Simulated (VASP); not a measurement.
**A slab model of Na(110)**

How does Na(110) behave as a surface?

Program: VASP 6.6.1. Level of theory: r2SCAN; plane waves and PAW (Na). Results are calculated unless marked as measured.

Report form: the programs' logs are mostly left out.

## 1. The structure

The cell holds 7 atoms: 7 Na. Cell: a = 3.663 Å, b = 3.663 Å, c = 35.946 Å, α = 90.0°, β = 90.0°, γ = 70.5°. Vacuum lies along c.

## 2. Vacuum level and density of states

A static run writes the electrostatic potential without exchange and correlation (LVHAR), which is flat in the vacuum and gives the level to count from. The dipole correction cancels the field that unlike faces would set up across the vacuum.

INCAR reads:

```
SYSTEM = Na
PREC = Normal
ENCUT = 300
EDIFF = 1E-06
NELM = 120
ISMEAR = -1
SIGMA = 0.1
LREAL = .FALSE.
ALGO = Normal
METAGGA = R2SCAN
LASPH = .TRUE.
NBANDS = 21
LORBIT = 11
LWAVE = .FALSE.
LCHARG = .TRUE.
IDIPOL = 3
LDIPOL = .TRUE.
DIPOL = 0.5 0.5 0.5
LVHAR = .TRUE.
LVACPOTAV = .TRUE.
LELF = .TRUE.
NEDOS = 1500
```

POSCAR reads:

```
Na
1.0
    2.9910616844     -2.1150000000      0.0000000000
    2.9910616844      2.1150000000      0.0000000000
    0.0000000000      0.0000000000     35.9463701065
Na
7
Direct
    0.0000000000      0.0000000000      0.2503729855
    0.5000000000      0.5000000000      0.3335819903
    0.0000000000      0.0000000000      0.4167909952
    0.5000000000      0.5000000000      0.5000000000
    0.0000000000      0.0000000000      0.5832090048
    0.5000000000      0.5000000000      0.6664180097
    0.0000000000      0.0000000000      0.7496270145
```

KPOINTS reads:

```
Automatic mesh
0
Gamma
12 12 1
0 0 0
```

KPOINTS_OPT reads:

```
Line mode
14
Line-mode
Reciprocal
  0.00000000   0.00000000   0.00000000 GAMMA
  0.37500000  -0.37500000   0.00000000 X

  0.37500000  -0.37500000   0.00000000 X
  0.62500000   0.37500000   0.00000000 A1

  0.62500000   0.37500000   0.00000000 A1
  0.50000000   0.50000000   0.00000000 Y

  0.50000000   0.50000000   0.00000000 Y
  0.00000000   0.00000000   0.00000000 GAMMA
```

Potentials, in the order of the species: Na (PBE family, release 64).

Started as:

```sh
$ mpirun -np 2 vasp_std
```

It took 4.7 min on 2 MPI ranks of Intel Xeon Platinum 8488C (Sapphire Rapids), shared host; peak memory 0.49 GiB.

This run has no spin polarisation. Its electron count is odd, so without a moment it is a metal by construction. The PAW data sets were made with PBE, which is usual practice but a small mismatch for other functionals. The data set Na keeps the semicore shell frozen, which is cheaper and a little less accurate.

Numbers from this step:

```
electronic cycles                          : 21
electrons                                  : 7
free energy (TOTEN)                        : -24.47 eV
energy at zero smearing                    : -24.42 eV
Fermi energy                               : -0.8339 eV
metallic                                   : yes
DOS at the Fermi level                     : 3.640 states/eV/cell
dipole moment                              : 0, 0, 0 e·Å
vacuum levels                              : 2.018, 2.018 eV
work functions of the upper and lower face : 2.852, 2.852 eV
```

The electronic bands at the labelled points (eV, zero at the Fermi level; # counts the bands kept):

| point | #1 | #2 | #3 | #4 |
| --- | --- | --- | --- | --- |
| Γ | -3.36 | -3.15 | -2.78 | -2.25 |
| 0.46 of the way | -2.26 | -2.05 | -1.69 | -1.17 |
| X | 1.32 | 1.51 | 1.62 | 1.79 |
| 0.46 of the way | 0.01 | 0.02 | 0.19 | 0.22 |
| A1 | 1.32 | 1.51 | 1.62 | 1.79 |
| 0.54 of the way | 0.91 | 1.10 | 1.44 | 1.61 |
| Y | 0.80 | 0.99 | 1.33 | 1.50 |
| 0.46 of the way | -2.04 | -1.83 | -1.46 | -0.95 |
| Γ | -3.36 | -3.15 | -2.78 | -2.25 |

The density of states has structure finer than the step of the table below, so its rows give means over 0.5 eV, whole bins alone (the curve runs from -4.36 to 7.99 eV). Peaks (eV: height): total 0.81: 4.57, 4.28: 6.98, 5.49: 7.57; Na p 0.91: 0.241, 5.56: 0.412.

Table of density of states by energy, zero at the Fermi level; means over each step; values in states/eV/cell:

| energy (eV) | total | Na p |
| --- | --- | --- |
| -4.0 | 0.00201 | 0 |
| -3.5 | 0.158 | 2.3e-4 |
| -3.0 | 0.889 | 0.00453 |
| -2.5 | 1.48 | 0.0142 |
| -2.0 | 1.92 | 0.0280 |
| -1.5 | 2.25 | 0.0440 |
| -1.0 | 2.65 | 0.0664 |
| -0.5 | 2.86 | 0.0866 |
| 0.0 | 3.44 | 0.126 |
| 0.5 | 3.74 | 0.169 |
| 1.0 | 4.22 | 0.231 |
| 1.5 | 3.53 | 0.186 |
| 2.0 | 4.09 | 0.179 |
| 2.5 | 5.12 | 0.221 |
| 3.0 | 5.33 | 0.245 |
| 3.5 | 5.55 | 0.252 |
| 4.0 | 6.32 | 0.257 |
| 4.5 | 6.38 | 0.280 |
| 5.0 | 7.06 | 0.332 |
| 5.5 | 7.45 | 0.399 |
| 6.0 | 5.89 | 0.320 |
| 6.5 | 3.35 | 0.199 |
| 7.0 | 1.92 | 0.115 |
| 7.5 | 1.17 | 0.0822 |

The planar average of the electrostatic potential oscillates, so the rows of the table below give means over windows of 3.03 Å about each position, cut where the curve ends. Its maxima inside the range that stand out by 2 % of the span (Å: eV): 10.4: 1.88, 13.5: 1.89, 16.5: 1.88, 19.4: 1.88, 22.5: 1.89, 25.5: 1.88. Its minima: 9.0: -4.20, 12.0: -4.05, 14.9: -4.02, 18.0: -4.04, 21.0: -4.02, 23.9: -4.05, 27.0: -4.20.

Zero at the Fermi level. Table of planar average of the electrostatic potential by height; means over each step:

| height (Å) | planar average of the electrostatic potential (eV) |
| --- | --- |
| 1.51 | 2.85 |
| 4.54 | 2.84 |
| 7.58 | 0.657 |
| 10.61 | -0.571 |
| 13.64 | -0.545 |
| 16.67 | -0.547 |
| 19.70 | -0.544 |
| 22.73 | -0.542 |
| 25.76 | -0.585 |
| 28.79 | 1.57 |
| 31.82 | 2.85 |
| 34.85 | 2.85 |

Density of states in the PAW spheres, an atom over height of the layer and energy from the Fermi level.

Ten even steps from '0' (0.0000 states/eV) to '9' (0.0509 states/eV), each cell a mean:
```
9889889
9998999
8778778
8777778
7677767
6666666
5565655
4545454
2434342
1222221
0000000
0000000
0000000
0000000
0000000
0000000
0000000
0000000
0000000
0000000
0000000
0000000
```
Columns: height of the layer (Å) from 9 to 26.9; rows upwards: energy from the Fermi level (eV) from -7.9 to 0.5.

ELF in the ca plane at fractional y = 0.000, with atoms of Na within 0.2 Å of it. It is the smooth field of the valence electrons, not physical close to the nuclei.

Ten even steps from '0' (0.00) to '9' (0.77), each cell a mean:
```
25777777777510001467877777653001134432100000
46777777777631013577877777664212355532100000
67777777777754345677877777777666777642100000
77777777777776666777877777778899988643100000
77777777777777777777877777778999998643100000
77777777777777667777877777778999998643100000
67777777777765456777877777777778887642100000
56777777777642124677877777765433566542100000
25777777777520001577877777653101245432100000
15777777777410201467777777652023134432100000
```
Columns run along c (16.0 Å, from fractional 0.44 to 0.89 of the cell), rows up along a (3.7 Å). Atoms in or near the plane, at fractional coordinates: Na at (0.58, 0.00), Na at (0.75, 0.00).

Electrostatic potential energy in the ca plane at fractional y = 0.000, with atoms of Na within 0.2 Å of it. With pseudopotentials it is smooth inside the atoms' cores, unlike the true potential.

Ten even steps from '0' (-26 eV) to '9' (2 eV), each cell a mean:
```
68999999999840003899999999987100168999999999
89999999999874237899999999998522588999999999
99999999999988788999999999999877889999999999
99999999999999999999999999999998999999999999
99999999999999999999999999999999999999999999
99999999999999999999999999999999999999999999
99999999999998889999999999999888899999999999
89999999999986568999999999998755789999999999
78999999999851015899999999997300278999999999
68999999999830003899999999986100068999999999
```
Columns run along c (16.0 Å, from fractional 0.44 to 0.89 of the cell; values clipped at the 3rd and 97th percentile), rows up along a (3.7 Å). Atoms in or near the plane, at fractional coordinates: Na at (0.58, 0.00), Na at (0.75, 0.00).

Valence density in the ca plane at fractional y = 0.000, with atoms of Na within 0.2 Å of it. It is the smooth field of the valence electrons, not physical close to the nuclei.

Values in units of 1e-2 e/Å³, 6 rows by 16 columns, each cell a mean:
```
2.4 2.9 2.9 2.9 1.7 1.0 2.4 3.0 2.9 2.9 1.7 0.9 1.2 0.5 0.1 0.0
2.8 2.9 2.9 3.0 2.5 2.0 2.8 3.0 2.9 2.9 2.7 2.0 1.5 0.5 0.1 0.0
3.0 3.0 2.9 3.0 2.9 2.9 3.0 3.0 2.9 2.9 3.2 2.9 1.6 0.5 0.1 0.0
2.9 3.0 2.9 3.0 2.9 2.7 2.9 3.0 2.9 2.9 3.1 2.7 1.6 0.5 0.1 0.0
2.7 2.9 2.9 2.9 2.2 1.6 2.7 3.0 2.9 2.9 2.4 1.6 1.4 0.5 0.1 0.0
2.3 2.9 2.9 2.9 1.6 1.0 2.3 3.0 2.9 2.9 1.6 0.8 1.1 0.5 0.1 0.0
```
Columns run along c (16.0 Å, from fractional 0.44 to 0.89 of the cell), rows up along a (3.7 Å). Atoms in or near the plane, at fractional coordinates: Na at (0.58, 0.00), Na at (0.75, 0.00).

The map of layer states is cut here 0.5 eV above the Fermi level, so it leaves out the states above that.

The vacuum level lies 2.85 eV above the Fermi level at the upper face; both faces agree, as the slab has next to no dipole.

The program found no field-free point at its default tolerance, but its printed level agrees with the flat part of the planar average.

On this mesh the fine structure of the density of states is sampling noise, and high empty states may be cut by the number of bands.

## 3. Derived quantities

This step: slab, r2SCAN; plane waves and PAW (VASP 6.6.1).

No new run; the numbers come from the runs before.

## 4. Slab, other settings: ISMEAR = 2, SIGMA = 0.01 and ALGO = "Fast"

This step: r2SCAN; plane waves and PAW (Na) (VASP 6.6.1).

The run is repeated with some settings moved, to see what they change.

INCAR reads:

```
SYSTEM = Na
PREC = Normal
ENCUT = 300
EDIFF = 1E-06
NELM = 120
ISMEAR = 2
SIGMA = 0.01
LREAL = .FALSE.
ALGO = Fast
METAGGA = R2SCAN
LASPH = .TRUE.
NBANDS = 10
LORBIT = 11
LWAVE = .FALSE.
LCHARG = .FALSE.
KPAR = 2
IDIPOL = 3
LDIPOL = .TRUE.
DIPOL = 0.5 0.5 0.5
LVHAR = .TRUE.
LVACPOTAV = .TRUE.
```

POSCAR is that of step 2.

KPOINTS is that of step 2.

Started as:

```sh
$ mpirun -np 2 vasp_std
```

Elapsed: 2.4 min, on 2 MPI ranks; peak memory 0.45 GiB.

ALGO acts on the way to self-consistency or on speed; a fully converged result doesn't depend on them, though slow mixing can meet EDIFF with the stress still off.

This step gave:

```
electronic cycles                          : 23
free energy (TOTEN)                        : -24.41 eV
Fermi energy                               : -0.824 eV
vacuum levels                              : 1.974, 1.974 eV
work functions of the upper and lower face : 2.798, 2.798 eV
```

Force by atom:

| atom | x (eV/Å) | y (eV/Å) | z (eV/Å) | size |
| --- | --- | --- | --- | --- |
| Na1 | 0.0000 | 0.0000 | 0.0578 | 0.0578 |
| Na2 | 0.0000 | 0.0000 | -0.0213 | 0.0213 |
| Na3 | 0.0000 | 0.0000 | -0.0152 | 0.0152 |
| Na4 | 0.0000 | 0.0000 | 0.0000 | 0.0000 |
| Na5 | 0.0000 | 0.0000 | 0.0152 | 0.0152 |
| Na6 | 0.0000 | 0.0000 | 0.0213 | 0.0213 |
| Na7 | 0.0000 | 0.0000 | -0.0578 | 0.0578 |

Settings moved on purpose: ISMEAR = 2, SIGMA = 0.01 and ALGO = Fast.

Against the run that it repeats, NBANDS also differs.

The two runs compared:

| quantity | this run | the run it repeats | difference |
| --- | --- | --- | --- |
| energy at zero smearing (eV) | -24.406 | -24.415 | 0.00891 |
| free energy (TOTEN) (eV) | -24.406 | -24.473 | 0.0672 |
| Fermi energy (eV) | -0.824 | -0.8339 | 0.00990 |
| electronic cycles | 23 | 21 | 2 |

One result that differs is the free energy (TOTEN), -24.4 eV against -24.5 eV.

The total energy moves by 1.3 meV an atom.

## 5. What came out

| Property | Result |
| --- | --- |
| work function of the clean slab | 2.85 eV |

**Reading.** The work function is 2.85 eV at both faces. No atom was relaxed. The cell in the plane was kept as given and was not relaxed here.

[Lines on the potential files, build, host, timing and source positions are cut from VASP's logs without a mark.]

[Logs are printed without paths, hosts, clocks, repeated set-up lines and the standing remarks that a program may print on its own settings, such as how far it seeks lower states.]

[Hosts, paths, dates, database ids (printed as entryN), source tags and the programs' standing remarks are cut or masked in the printed files.]

[Runs that stopped without an error message from VASP are left out.]

[In band tables of VASP the shares of atoms and orbitals are scaled to a sum of 1 inside the atoms' spheres.]
